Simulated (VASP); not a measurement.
A (110) film of ZnS (zinc blende), modelled as a strained bulk cell without vacuum. The strain is in-plane along [001], with the other in-plane axis held at its unstrained LDA length, and the normal axis and ions relaxed with LDA. Gaps from mBJ in VASP (PAW), over mesh and path in the film cell's folded zone.

| strain (%) | gap (eV) |
|---|---|
| -1 | 3.902 |
| +1 | 3.868 |

Take the line through the two rows and predict the gap at +2 %.

The slope is -0.017 eV per cent, which gives 3.885 + (-0.017)(+2) = 3.85 eV. The run gave 3.82 eV, -0.03 eV from the line. The gap isn't linear in this strain: at -2 % it is 3.89 eV, below its value at -1 %. Strain of either sign splits the top of the valence band, so a line drawn across zero strain doesn't give the slope on the tensile side.

The compound is ZnS in the zinc blende structure.
